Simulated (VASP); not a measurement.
Output of a VASP run:

File OUTCAR:
```
 ion  position               nearest neighbor table
   1  0.000  0.000  0.000-   2 2.51   3 2.51   3 2.51   2 2.51   3 2.51   2 2.51
   2  0.333  0.667  0.287-   1 2.51   1 2.51   1 2.51
   3  0.667  0.333  0.713-   1 2.51   1 2.51   1 2.51
  LATTYP: Found a hexagonal cell.
 ALAT       =     3.5463236989
 C/A-ratio  =     1.4363642076
 Subroutine PRICEL returns:
 Original cell was already a primitive cell.
 Subroutine GETGRP returns: Found 12 space group operations
The static configuration has the point symmetry D_3d.
The dynamic configuration has the point symmetry D_3d.
 Subroutine INISYM returns: Found 12 space group operations
 Subroutine IBZKPT returns following result:
 Found     32 irreducible k-points:

 Following reciprocal coordinates:
            Coordinates               Weight
  0.000000  0.000000  0.000000      1.000000
  0.142857  0.000000  0.000000      6.000000
  0.285714  0.000000  0.000000      6.000000
  0.428571 -0.000000  0.000000      6.000000
  0.142857  0.142857  0.000000      6.000000
  0.285714  0.142857  0.000000     12.000000
  0.428571  0.142857  0.000000      6.000000
  0.285714  0.285714  0.000000      6.000000
  0.000000  0.000000  0.200000      2.000000
  0.142857  0.000000  0.200000      6.000000
  0.000000  0.142857  0.200000      6.000000
  0.285714  0.000000  0.200000      6.000000
  0.000000  0.285714  0.200000      6.000000
  0.428571 -0.000000  0.200000      6.000000
 -0.000000  0.428571  0.200000      6.000000
  0.142857  0.142857  0.200000     12.000000
  0.285714  0.142857  0.200000     12.000000
 -0.142857  0.428571  0.200000     12.000000
  0.428571  0.142857  0.200000     12.000000
  0.285714  0.285714  0.200000     12.000000
  0.000000  0.000000  0.400000      2.000000
  0.142857  0.000000  0.400000      6.000000
  0.000000  0.142857  0.400000      6.000000
  0.285714  0.000000  0.400000      6.000000
  0.000000  0.285714  0.400000      6.000000
  0.428571 -0.000000  0.400000      6.000000
 -0.000000  0.428571  0.400000      6.000000
  0.142857  0.142857  0.400000     12.000000
  0.285714  0.142857  0.400000     12.000000
 -0.142857  0.428571  0.400000     12.000000
  0.428571  0.142857  0.400000     12.000000
  0.285714  0.285714  0.400000     12.000000
   k-points           NKPTS =     32   k-points in BZ     NKDIM =     32   number of bands    NBANDS=     17
   number of dos      NEDOS =    301   number of ions     NIONS =      3
   total plane-waves  NPLWV =  31360
   dimension x,y,z NGX =    28 NGY =   28 NGZ =   40
   dimension x,y,z NGXF=    56 NGYF=   56 NGZF=   80
   ions per type =               1   2
   PREC   = accura    normal or accurate (medium, high low for compatibility)
   ISTART =      0    job   : 0-new  1-cont  2-samecut
   ICHARG =      2    charge: 1-file 2-atom 10-const
   ISPIN  =      1    spin polarized calculation?
   LNONCOLLINEAR =      F non collinear calculations
   LSORBIT =      F    spin-orbit coupling
   INIWAV =      1    electr: 0-lowe 1-rand  2-diag
   ENCUT  =  500.0 eV  36.75 Ry    6.06 a.u.   6.47  6.47  9.29*2*pi/ulx,y,z
   NELM   =    100;   NELMIN=  2; NELMDL= -5     # of ELM steps
   EDIFF  = 0.1E-05   stopping-criterion for ELM
   LREAL  =      F    real-space projection
   NLSPLINE    = F    spline interpolate recip. space projectors
   LMAXMIX     =    4 max onsite mixed and CHGCAR
   VOSKOWN=      0    Vosko Wilk Nusair interpolation
   EDIFFG = -.2E-01   stopping-criterion for IOM
   NSW    =     40    number of steps for IOM
   NBLOCK =      1;   KBLOCK =     40    inner block; outer block
   IBRION =      2    ionic relax: 0-MD 1-quasi-New 2-CG
   NFREE  =      1    steps in history (QN), initial steepest desc. (CG)
   ISIF   =      3    stress and relaxation
   ISYM   =      2    0-nonsym 1-usesym 2-fastsym
   TEIN   =    0.0    initial temperature
   TEBEG  =    0.0;   TEEND  =   0.0 temperature during run
   SMASS  =  -3.00    Nose mass-parameter (am)
...
```

**OSZICAR**
```
...
DAV:   1    -0.144292350211E+02    0.82925E-03   -0.38045E-01  1109   0.474E+00    0.552E-01
DAV:   2    -0.144256957298E+02    0.35393E-02   -0.25900E-02  1320   0.191E+00    0.302E-01
DAV:   3    -0.144238424318E+02    0.18533E-02   -0.27508E-03  1570   0.738E-01    0.139E-01
DAV:   4    -0.144235227374E+02    0.31969E-03   -0.66733E-04  1597   0.374E-01    0.417E-02
DAV:   5    -0.144235110018E+02    0.11736E-04   -0.10045E-04  1739   0.117E-01    0.181E-02
DAV:   6    -0.144235099507E+02    0.10512E-05   -0.12928E-05  1185   0.321E-02    0.606E-03
DAV:   7    -0.144235099713E+02   -0.20592E-07   -0.86217E-07   617   0.145E-02
  11 F= -.80516298E+01 E0= -.80515319E+01  d E =-.944720E-02
       N       E                     dE             d eps       ncg     rms          rms(c)
DAV:   1    -0.144287299006E+02   -0.52199E-02   -0.28945E-01  1088   0.345E+00    0.323E-01
DAV:   2    -0.144298112503E+02   -0.10813E-02   -0.18462E-02  1330   0.116E+00    0.117E-01
DAV:   3    -0.144295775434E+02    0.23371E-03   -0.63725E-04  1480   0.274E-01    0.637E-02
DAV:   4    -0.144295076535E+02    0.69890E-04   -0.18402E-04  1504   0.182E-01    0.213E-02
DAV:   5    -0.144295011856E+02    0.64679E-05   -0.25974E-05  1705   0.662E-02    0.151E-02
DAV:   6    -0.144295009845E+02    0.20105E-06   -0.16368E-06   859   0.117E-02
  12 F= -.80516998E+01 E0= -.80516899E+01  d E =-.699469E-04
       N       E                     dE             d eps       ncg     rms          rms(c)
DAV:   1    -0.144268718581E+02    0.26293E-02   -0.65362E-02  1088   0.163E+00    0.151E-01
DAV:   2    -0.144271153237E+02   -0.24347E-03   -0.41553E-03  1329   0.555E-01    0.564E-02
DAV:   3    -0.144270630687E+02    0.52255E-04   -0.14319E-04  1466   0.130E-01    0.302E-02
DAV:   4    -0.144270469302E+02    0.16139E-04   -0.42795E-05  1515   0.882E-02    0.102E-02
DAV:   5    -0.144270455605E+02    0.13697E-05   -0.53788E-06  1480   0.296E-02    0.701E-03
DAV:   6    -0.144270455710E+02   -0.10496E-07   -0.96646E-07   674   0.882E-03
  13 F= -.80520602E+01 E0= -.80520315E+01  d E =-.430428E-03
       N       E                     dE             d eps       ncg     rms          rms(c)
DAV:   1    -0.143940470376E+02    0.32999E-01   -0.18989E-01  1385   0.717E+00    0.508E-01
DAV:   2    -0.143890646482E+02    0.49824E-02   -0.10859E-02  1445   0.192E+00    0.244E-01
DAV:   3    -0.143876741015E+02    0.13905E-02   -0.43076E-03  1422   0.122E+00    0.546E-02
DAV:   4    -0.143876586608E+02    0.15441E-04   -0.29377E-04  1136   0.174E-01    0.261E-02
DAV:   5    -0.143876449652E+02    0.13696E-04   -0.15627E-05  1758   0.531E-02    0.821E-03
DAV:   6    -0.143876442403E+02    0.72493E-06   -0.13399E-06   738   0.124E-02
  14 F= -.80518274E+01 E0= -.80518133E+01  d E =0.232877E-03
       N       E                     dE             d eps       ncg     rms          rms(c)
DAV:   1    -0.144141698036E+02   -0.26525E-01   -0.70426E-02  1385   0.442E+00    0.307E-01
DAV:   2    -0.144123385568E+02    0.18312E-02   -0.40089E-03  1446   0.115E+00    0.149E-01
DAV:   3    -0.144118235913E+02    0.51497E-03   -0.16041E-03  1422   0.739E-01    0.332E-02
DAV:   4    -0.144118179181E+02    0.56732E-05   -0.10904E-04  1144   0.106E-01    0.157E-02
DAV:   5    -0.144118128641E+02    0.50540E-05   -0.57704E-06  1745   0.321E-02    0.493E-03
DAV:   6    -0.144118125953E+02    0.26880E-06   -0.47663E-07   599   0.745E-03
  15 F= -.80522054E+01 E0= -.80521851E+01  d E =-.145155E-03
```

### OUTCAR
```
------------------------ aborting loop because EDIFF is reached ----------------------------------------
  FORCE on cell =-STRESS in cart. coord.  units (eV):
  Direction    XX          YY          ZZ          XY          YZ          ZX
  --------------------------------------------------------------------------------------
  Total        6.3531845      6.3531981      6.4176845      0.0000000      0.0000000      0.0000000
  in kB      199.7980176    199.7984437    201.8264448      0.0000000      0.0000000      0.0000000
  external PRESSURE =       0.4743020 kB  Pullay stress =     200.0000000 kB
  volume of cell :       50.95
      direct lattice vectors                 reciprocal lattice vectors
     1.746488699 -3.025010387 -0.000000000     0.286288712 -0.165288689 -0.000000000
     1.746488699  3.025010387  0.000000000     0.286288712  0.165288689  0.000000000
     0.000000000 -0.000000000  4.821567298    -0.000000000 -0.000000000  0.207401440
  FREE ENERGIE OF THE ION-ELECTRON SYSTEM (eV)
  ---------------------------------------------------
  free  energy   TOTEN  =       -14.4118125953 eV

  energy  without entropy=      -14.4117718907  energy(sigma->0) =      -14.41179224
  enthalpy is  TOTEN    =        -8.0522054041 eV   P V=        6.3596071911

 reached required accuracy - stopping structural energy minimisation
```
(Selected blocks of OUTCAR.)

POSCAR:
```
SnS2
1
    1.7731614842    -3.0712066242     0.0000000000
    1.7731614842     3.0712066242     0.0000000000
    0.0000000000     0.0000000000     5.0938124297
Sn S
1 2
Direct
  0.0000000000   0.0000000000   0.0000000000
  0.3333330000   0.6666670000   0.2867129644
  0.6666670000   0.3333330000   0.7132870356
```

Write an INCAR and KPOINTS that could have produced this output.

This is not unique; one that fits is the input of the run itself, LDA (Ceperley-Alder, Perdew-Zunger), plane waves, VASP's LDA PAW potentials (set 64).

INCAR:
```
SYSTEM = SnS2
PREC = Accurate
ENCUT = 500
EDIFF = 1E-6
NELM = 100
ALGO = Normal
LREAL = .FALSE.
LASPH = .TRUE.
ISMEAR = 0
SIGMA = 0.05
LMAXMIX = 4
LWAVE = .FALSE.
LCHARG = .FALSE.
IBRION = 2
ISIF = 3
NSW = 40
EDIFFG = -0.02
PSTRESS = 200
```

KPOINTS:
```
kpoints
0
Gamma
 7 7 5
```

POTCAR, in this order: Sn_d S (LDA.64 set). Program: vasp_std.

Energy and stress use the plane-wave basis of the starting cell.

The compound is SnS2 in the 1T layered structure. This run relaxes it under an external pressure of 20 GPa. Symmetry was kept, so distortions that lower it aren't found.
